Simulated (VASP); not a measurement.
Data:

```yaml
crystal:
  lattice:
    - [3.96308, 0.00000, 0.00000]
    - [0.00000, 2.84609, 2.85617]
    - [0.00000, -2.84609, 2.85617]
  atoms:
    - { symbol: Nb, position: [0.00000, 0.99907, 0.99907] }
    - { symbol: K, position: [0.50000, 0.51282, 0.51282] }
    - { symbol: O, position: [0.50000, 0.03351, 0.03351] }
    - { symbol: O, position: [0.00000, 0.53372, 0.02889] }
    - { symbol: O, position: [0.00000, 0.02889, 0.53372] }
```

These are r2SCAN+rVV10, VASP's PBE PAW potentials (set 64) (plane waves; VASP) values and carry that method's errors. Numerical set-up: 520 eV cut-off, 7×7×7 Γ-centred mesh, Gaussian smearing of 0.010 eV, potentials Nb_sv K_sv O.

### Question
Estimate the energy per atom (σ→0).

### Answer

The energy per atom (σ→0) is -12355 meV/atom.

The absolute energy has meaning only against runs of the same code, potentials and settings.

The structure comes from a measured KNbO3 entry (Amm2) of the Crystallography Open Database, whose conditions weren't checked. It was relaxed first.
